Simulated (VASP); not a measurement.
Level of theory: PBEsol GGA, VASP's PBE PAW potentials (set 64) (plane waves; VASP 6.6.1). For the first row: Run with 400 eV cut-off, 11×11×11 Γ-centred mesh, tetrahedra with Blöchl corrections, potentials Mg Sb.

| system | energy (eV/atom) |
|---|---|
| Mg3Sb (hypothetical crystal, space group I4/mmm; the known compound is Mg3Sb2) | -2.5931 |
| Mg (hcp) | -1.7234 |
| Sb (a7) | -4.5604 |

The references are the elements' solids at the same level; no temperature or zero-point terms are added.    Spin-orbit coupling is left out.

Problem. What is the formation energy per atom of Mg$_{3}$Sb?

Solution. The references average (3×(-1.7234) + 1×(-4.5604))/4 = -2.4326 eV, so the formation energy is -2.5931 − (-2.4326) = -0.160 eV/atom.
